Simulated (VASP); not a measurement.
# BeH (Fm-3m) in VASP: notebook

BeH is run at these levels: PBE; tasks: single point, relaxation of cell and atoms.

Program: VASP 6.6.1. These are calculated values, not measurements. Logs are shortened: lines on timing, memory, paths and dates and some standing lists are left out, and cuts for length are marked.

## 1. The cell of the first run

The structure is cubic, space group Fm-3m (No. 225). The conventional cell has a = 3.563 Å, b = 3.563 Å, c = 3.563 Å, α = 90.00°, β = 90.00°, γ = 90.00°. Within 2.4 Å of Be (site symmetry m-3m) lie 6 H at 1.78 Å. Within 2.4 Å of H (site symmetry m-3m) lie 6 Be at 1.78 Å.

## 2. Single point, PBE

The input, INCAR:

```
PREC = Accurate ; ENCUT = 520
EDIFF = 1E-7 ; ISMEAR = -1
SIGMA = 0.05 ; LREAL = F
LASPH = T ; NELM = 60
ALGO = Normal ; ISIF = 2
LWAVE = F ; LCHARG = T
GGA = PE ; LELF = T
LVHAR = T ; NBANDS = 8
```

The input, KPOINTS:

```
regular mesh
0
Gamma
  12 12 12
```

The input, POSCAR:

```
BeH
1.0
    0.0000000000      1.7814675606      1.7814675606
    1.7814675606      0.0000000000      1.7814675606
    1.7814675606      1.7814675606      0.0000000000
Be H
1 1
Direct
    0.0000000000      0.0000000000      0.0000000000
    0.5000000000      0.5000000000      0.5000000000
```

Potentials or basis: VASP PAW PBE potentials, release 64 (Be, H).

Command:

```console
$ cat potpaw_PBE.64/Be/POTCAR potpaw_PBE.64/H/POTCAR > POTCAR
$ mpirun -np 1 vasp_std > vasp.out
```

OUTCAR:

```text
PREC = Accurate
   ENCUT = 520
   EDIFF = 1E-7
   ISMEAR = -1
   LREAL = F
   LASPH = T
   NELM = 60
   ISIF = 2
   GGA = PE

 ion  position               nearest neighbor table
   1  0.000  0.000  0.000-
   2  0.500  0.500  0.500-

  LATTYP: Found a face centered cubic cell.
 ALAT       =     3.5629351212

  Lattice vectors:

 A1 = (   0.0000000000,   1.7814675606,   1.7814675606)
 A2 = (   1.7814675606,   0.0000000000,   1.7814675606)
 A3 = (   1.7814675606,   1.7814675606,   0.0000000000)

Analysis of symmetry for initial positions (statically):
=====================================================================
 Subroutine PRICEL returns:
 Original cell was already a primitive cell.

 Routine SETGRP: Setting up the symmetry group for a
 face centered cubic supercell.

 Subroutine GETGRP returns: Found 48 space group operations
 (whereof 48 operations were pure point group operations)
 out of a pool of 48 trial point group operations.

The static configuration has the point symmetry O_h .

Analysis of symmetry for dynamics (positions and initial velocities):
=====================================================================
 Subroutine PRICEL returns:
 Original cell was already a primitive cell.

 Routine SETGRP: Setting up the symmetry group for a
 face centered cubic supercell.

 Subroutine GETGRP returns: Found 48 space group operations
 (whereof 48 operations were pure point group operations)
 out of a pool of 48 trial point group operations.

The dynamic configuration has the point symmetry O_h .

 Subroutine INISYM returns: Found 48 space group operations
 (whereof 48 operations are pure point group operations),
 and found     1 'primitive' translations

----------------------------------------------------------------------------------------

                                     Primitive cell

  volume of cell :      11.3074

  direct lattice vectors                    reciprocal lattice vectors
     0.000000000  1.781467561  1.781467561    -0.280667474  0.280667474  0.280667474
     1.781467561  0.000000000  1.781467561     0.280667474 -0.280667474  0.280667474
     1.781467561  1.781467561  0.000000000     0.280667474  0.280667474 -0.280667474

  length of vectors
     2.519375585  2.519375585  2.519375585     0.486130325  0.486130325  0.486130325

  position of ions in fractional coordinates (direct lattice)
     0.000000000  0.000000000  0.000000000
     0.500000000  0.500000000  0.500000000

  ion indices of the primitive-cell ions
   primitive index   ion index
                 1           1
                 2           2

----------------------------------------------------------------------------------------

 KPOINTS: regular mesh

Automatic generation of k-mesh.
 Grid dimensions read from file:
 generate k-points for:   12   12   12

 Generating k-lattice:

  Cartesian coordinates                     Fractional coordinates (reciprocal lattice)
    -0.023388956  0.023388956  0.023388956     0.083333333  0.000000000  0.000000000
     0.023388956 -0.023388956  0.023388956     0.000000000  0.083333333  0.000000000
     0.023388956  0.023388956 -0.023388956     0.000000000  0.000000000  0.083333333

  Length of vectors
     0.040510860  0.040510860  0.040510860

  Shift w.r.t. Gamma in fractional coordinates (k-lattice)
     0.000000000  0.000000000  0.000000000

 Subroutine IBZKPT returns following result:
 ===========================================

 Found     72 irreducible k-points:

 Following reciprocal coordinates:
            Coordinates               Weight
  0.000000  0.000000  0.000000      1.000000
  0.083333  0.000000  0.000000      8.000000
  0.166667  0.000000  0.000000      8.000000
  0.250000  0.000000  0.000000      8.000000
  0.333333  0.000000  0.000000      8.000000
  0.416667  0.000000  0.000000      8.000000
[... 16 lines left out ...]
  0.500000  0.166667  0.000000     24.000000
 -0.416667  0.166667  0.000000     24.000000
 [... further k-points ...]
   k-points           NKPTS =     72   k-points in BZ     NKDIM =     72   number of bands    NBANDS=      8
   number of dos      NEDOS =    301   number of ions     NIONS =      2
   total plane-waves  NPLWV =   8000
   dimension x,y,z NGX =    20 NGY =   20 NGZ =   20
   dimension x,y,z NGXF=    40 NGYF=   40 NGZF=   40
   ions per type =               1   1
   NGX,Y,Z   is equivalent  to a cutoff of  13.20, 13.20, 13.20 a.u.
   NGXF,Y,Z  is equivalent  to a cutoff of  26.39, 26.39, 26.39 a.u.
 SYSTEM =  unknown system
   PREC   = accura    normal or accurate (medium, high low for compatibility)
   ISTART =      0    job   : 0-new  1-cont  2-samecut
   ICHARG =      2    charge: 1-file 2-atom 10-const
   ISPIN  =      1    spin polarized calculation?
   LNONCOLLINEAR =      F non collinear calculations
   LSORBIT =      F    spin-orbit coupling
   LASPH  =      T    aspherical Exc in radial PAW
   ENCUT  =  520.0 eV  38.22 Ry    6.18 a.u.   4.68  4.68  4.68*2*pi/ulx,y,z
   NELM   =     60;   NELMIN=  2; NELMDL= -5     # of ELM steps
   EDIFF  = 0.1E-06   stopping-criterion for ELM
   LREAL  =      F    real-space projection
   EDIFFG = 0.1E-05   stopping-criterion for IOM
   NSW    =      0    number of steps for IOM
   IBRION =     -1    ionic relax: 0-MD 1-quasi-New 2-CG
   NFREE  =      0    steps in history (QN), initial steepest desc. (CG)
   ISIF   =      2    stress and relaxation
   ISYM   =      2    0-nonsym 1-usesym 2-fastsym
   POTIM  = 0.5000    time-step for ionic-motion
   TEBEG  =    0.0;   TEEND  =   0.0 temperature during run
   PSTRESS=    0.0 pullay stress
   NELECT =       3.0000    total number of electrons
   NUPDOWN=      -1.0000    fix difference up-down
   EMIN   =  10.00;   EMAX   =-10.00  energy-range for DOS
   EFERMI =   0.00;   METHOD = LEGACY
   ISMEAR =    -1;   SIGMA  =   0.05  broadening in eV -4-tet -1-fermi 0-gaus
   EFERMI_NEDOS =   21; number of points for ismear=-14 and -15
   IALGO  =     38    algorithm
   IMIX   =      4    mixing-type and parameters
     AMIX     =   0.40;   BMIX     =  1.00
     AMIX_MAG =   1.60;   BMIX_MAG =  1.00
  volume/ion in A,a.u.               =       5.65        38.15
  Fermi-wavevector in a.u.,A,eV,Ry     =   1.051947  1.987892 15.056115  1.106593
  Thomas-Fermi vector in A             =   2.187011
   LORBIT       =      0    0 simple, 1 ext, 2 COOP (PROOUT), +10 PAW based schemes
   GGA     = PE    functional components
   LHFCALC =     F    Hartree Fock is set to
   AEXX    =    0.0000 exact exchange contribution
   IVDW    =     0    specifies the selected vdW correction
   LEPSILON=     F    determine dielectric tensor
   LRPA    =     F    only Hartree local field effects (RPA)
 non-spin polarized calculation
  energy-cutoff  :      520.00
  volume of cell :       11.31
 maximum number of plane-waves:       316
   NGX =  9   NGY =  9   NGZ =  9

 number of electron       3.0000000 magnetization

 Free energy of the ion-electron system (eV)
  ---------------------------------------------------
  ext. energy  EPLUGINS =         0.00000000
  ---------------------------------------------------
  free energy    TOTEN  =        -5.95920741 eV

  energy without entropy =       -5.95598726  energy(sigma->0) =       -5.95759734

 E-fermi :   6.3367     XC(G=0): -10.5401

 val. band max:        6.3187259855   @ k =  -0.4167   0.3333   0.1667
 cond. band min:       6.3453766533   @ k =  -0.3333   0.1667   0.0000
 fundamental gap:      0.0266506678
 Fermi energy:         6.3366727610

 k-point     1 :       0.0000    0.0000    0.0000
  band No.  band energies     occupation
      1      -7.3814      2.00000
      2      19.5757      0.00000
      3      19.5757      0.00000
      4      19.5757      0.00000
      5      21.3091      0.00000
      6      28.2206      0.00000
      7      28.2206      0.00000
      8      28.2206      0.00000

 k-point     2 :       0.0833    0.0000    0.0000
  band No.  band energies     occupation
      1      -7.1881      2.00000
      2      17.8513      0.00000
      3      19.3420      0.00000
      4      19.3420      0.00000
      5      21.3305      0.00000
      6      27.1488      0.00000
      7      28.7486      0.00000
      8      28.7486      0.00000

 k-point     3 :       0.1667    0.0000    0.0000
  band No.  band energies     occupation
      1      -6.6130      2.00000
      2      14.5060      0.00000
      3      18.8317      0.00000
      4      18.8317      0.00000
      5      20.6725      0.00000
      6      27.0553      0.00000
      7      29.2020      0.00000
      8      29.2020      0.00000

 k-point     4 :       0.2500    0.0000    0.0000
  band No.  band energies     occupation
      1      -5.6766      2.00000
      2      10.9312      0.00000
      3      18.3337      0.00000
      4      18.3337      0.00000
      5      19.7170      0.00000
      6      27.5918      0.00000
      7      27.5918      0.00000
      8      27.8837      0.00000

 k-point     5 :       0.3333    0.0000    0.0000
  band No.  band energies     occupation
      1      -4.4418      2.00000
      2       7.6678      0.00000
      3      17.9907      0.00000
      4      17.9907      0.00000
      5      18.8795      0.00000
      6      25.9121      0.00000
      7      25.9121      0.00000
      8      29.1165      0.00000

 k-point     6 :       0.4167    0.0000    0.0000
  band No.  band energies     occupation
      1      -3.1210      2.00000
      2       5.0914      2.00000
      3      17.8187      0.00000
      4      17.8187      0.00000
      5      18.3320      0.00000
      6      24.8006      0.00000
      7      24.8006      0.00000
      8      30.3262      0.00000

 k-point     7 :       0.5000    0.0000    0.0000
  band No.  band energies     occupation
      1      -2.4223      2.00000
      2       3.9691      2.00000
      3      17.7715      0.00000
      4      17.7715      0.00000
      5      18.1431      0.00000
      6      24.4124      0.00000
      7      24.4124      0.00000
      8      30.8779      0.00000
[... 133 lines left out ...]
 k-point    20 :       0.2500    0.1667    0.0000
  band No.  band energies     occupation
      1      -5.6350      2.00000
      2      13.6316      0.00000
      3      15.6438      0.00000
      4      16.7745      0.00000
      5      18.7369      0.00000
      6      22.7989      0.00000
      7      31.6304      0.00000
      8      33.1281      0.00000

 k-point    21 :       0.3333    0.1667    0.0000
  band No.  band energies     occupation
      1      -4.5734      2.00000
      2      10.2137      0.00000
      3      15.1604      0.00000
      4      15.4820      0.00000
      5      18.2024      0.00000
      6      24.4902      0.00000
      7      31.2171      0.00000
      8      31.6685      0.00000

 k-point    22 :       0.4167    0.1667    0.0000
  band No.  band energies     occupation
      1      -3.2464      2.00000
      2       7.1435      0.00000
      3      14.1724      0.00000
      4      15.0785      0.00000
      5      17.8419      0.00000
      6      26.7325      0.00000
      7      29.9573      0.00000
      8      31.1060      0.00000

 k-point    23 :       0.5000    0.1667    0.0000
  band No.  band energies     occupation
      1      -1.9774      2.00000
      2       4.9127      2.00000
      3      13.1449      0.00000
      4      15.4020      0.00000
      5      17.6926      0.00000
      6      28.5584      0.00000
      7      28.6386      0.00000
      8      31.7874      0.00000

 k-point    24 :      -0.4167    0.1667    0.0000
  band No.  band energies     occupation
      1      -1.7350      2.00000
      2       4.5429      2.00000
      3      12.4680      0.00000
      4      16.1094      0.00000
      5      17.8109      0.00000
      6      27.5875      0.00000
      7      29.7537      0.00000
      8      32.2550      0.00000

 [... further k-points ...]

------------------------ aborting loop because EDIFF is reached ----------------------------------------

  FORCE on cell =-STRESS in cart. coord.  units (eV):
  Direction    XX          YY          ZZ          XY          YZ          ZX
  --------------------------------------------------------------------------------------
  -------------------------------------------------------------------------------------
  Total       -0.0032040     -0.0032040     -0.0032040      0.0000000      0.0000000     -0.0000000
  in kB       -0.4539836     -0.4539836     -0.4539836      0.0000000      0.0000000     -0.0000000
  external PRESSURE =      -0.4539836 kB  Pullay stress =       0.0000000 kB

 VOLUME and BASIS-vectors are now :
 -----------------------------------------------------------------------------
  energy-cutoff  :      520.00
  volume of cell :       11.31
      direct lattice vectors                 reciprocal lattice vectors
     0.000000000  1.781467561  1.781467561    -0.280667474  0.280667474  0.280667474
     1.781467561  0.000000000  1.781467561     0.280667474 -0.280667474  0.280667474
     1.781467561  1.781467561  0.000000000     0.280667474  0.280667474 -0.280667474

 POSITION                                       TOTAL-FORCE (eV/Angst)
 -----------------------------------------------------------------------------------
      0.00000      0.00000      0.00000        -0.000000     -0.000000      0.000000
      1.78147      1.78147      1.78147         0.000000      0.000000     -0.000000
 -----------------------------------------------------------------------------------
    total drift:                                0.000000      0.000000      0.000000

  FREE ENERGIE OF THE ION-ELECTRON SYSTEM (eV)
  ---------------------------------------------------
  free  energy   TOTEN  =        -5.9592074094 eV

  energy  without entropy=       -5.9559872642  energy(sigma->0) =       -5.95759734
```

It took 14 s on 1 thread of Intel Xeon 8259CL, shared host; peak memory 0.09 GiB.

What came out:

| Quantity | Value |
| --- | --- |
| Free energy | -5.9592 eV |
| Pressure | 0.0 GPa |
| Band gap on the k mesh | zero (an odd number of electrons rules out a gap without spin polarisation) |

Levels at points of the mesh, in eV from the Fermi level:
```tsv
k point	band 1	band 2	band 3	band 4	band 5	band 6
(0.00, 0.00, 0.00)	-13.72	13.24	13.24	13.24	14.97	21.88
(0.50, 0.00, 0.00)	-8.76	-2.37	11.43	11.43	11.81	18.08
(0.50, 0.50, 0.00)	-4.74	-3.45	5.68	5.68	10.80	11.28
```

Caveat: an odd number of electrons without spin polarisation forces a metal; a magnetic or distorted state may lie lower.

## 3. Relaxation of cell and atoms, PBE

This run uses another cell than the first one, of 6.04 Å³/atom.

The input, INCAR:

```
SYSTEM = BeH
PREC = Accurate ; ENCUT = 600
EDIFF = 1E-6 ; ISMEAR = -1
SIGMA = 0.05 ; LREAL = .FALSE.
LASPH = .TRUE. ; NELM = 100
ALGO = Normal ; ISIF = 3
LWAVE = .FALSE. ; LCHARG = .FALSE.
GGA = PE ; IBRION = 2
NSW = 90 ; EDIFFG = -0.015
```

The input, KPOINTS:

```
Automatic mesh
0
G
  12 12 12
  0 0 0
```

The input, POSCAR:

```
BeH
1.0
    0.0000000000      1.8215000000      1.8215000000
    1.8215000000      0.0000000000      1.8215000000
    1.8215000000      1.8215000000      0.0000000000
Be H
1 1
Direct
    0.0000000000      0.0000000000      0.0000000000
    0.5000000000      0.5000000000      0.5000000000
```

Potentials or basis: VASP PAW PBE potentials, release 64 (Be, H).

Command:

```console
$ cat potpaw_PBE.64/Be/POTCAR potpaw_PBE.64/H/POTCAR > POTCAR
$ mpirun -np 1 vasp_std > vasp.out
```

It took 21 s on 1 thread of Intel Xeon 8259CL, shared host; peak memory 0.11 GiB.

The run converged. Its results:

```yaml
Free_energy: -5.9599 eV
Relaxed_volume: 5.67 Å³/atom
Relaxed_cell: a = 2.522 Å, b = 2.522 Å, c = 2.522 Å, α = 60.00°, β = 60.00°, γ = 60.00°
Space_group_after_relaxing_to_0.1_Å: Fm-3m (No. 225)
Energy_gained_by_relaxing: 8.0 meV/atom
Ionic_steps: 3
Pressure_after_relaxing: -0.3 GPa
Band_gap_on_the_k_mesh: zero (an odd number of electrons rules out a gap without spin polarisation)
```

Step by step:
| step | energy change (eV) | largest force (eV/Å) | pressure (GPa) | volume (Å³) |
| --- | --- | --- | --- | --- |
| 1 | 0.0000 | 0.0000 | -6.36 | 12.09 |
| 2 | -0.0125 | 0.0000 | -3.18 | 11.67 |
| 3 | -0.0161 | 0.0000 | -0.26 | 11.34 |

Final structure:
```cif
data_structure
_symmetry_space_group_name_H-M 'P 1'
_symmetry_Int_Tables_number 1
_cell_length_a 2.5220
_cell_length_b 2.5220
_cell_length_c 2.5220
_cell_angle_alpha 60.000
_cell_angle_beta 60.000
_cell_angle_gamma 60.000
_cell_volume 11.34
loop_
_atom_site_label
_atom_site_type_symbol
_atom_site_fract_x
_atom_site_fract_y
_atom_site_fract_z
_atom_site_occupancy
Be1 Be 0.00000 0.00000 0.00000 1
H1 H 0.50000 0.50000 0.50000 1
```

Levels at points of the mesh, in eV from the Fermi level:
```
           k point  band 1  band 2  band 3  band 4  band 5
(0.00, 0.00, 0.00)  -13.69   13.21   13.21   13.21   14.93
(0.50, 0.00, 0.00)   -8.74   -2.37   11.41   11.41   11.78
(0.50, 0.50, 0.00)   -4.73   -3.44    5.66    5.66   10.76
```

Caveat: an odd number of electrons without spin polarisation forces a metal; a magnetic or distorted state may lie lower.

The gap in the log of VASP goes by the Fermi energy; the results here count the filled bands.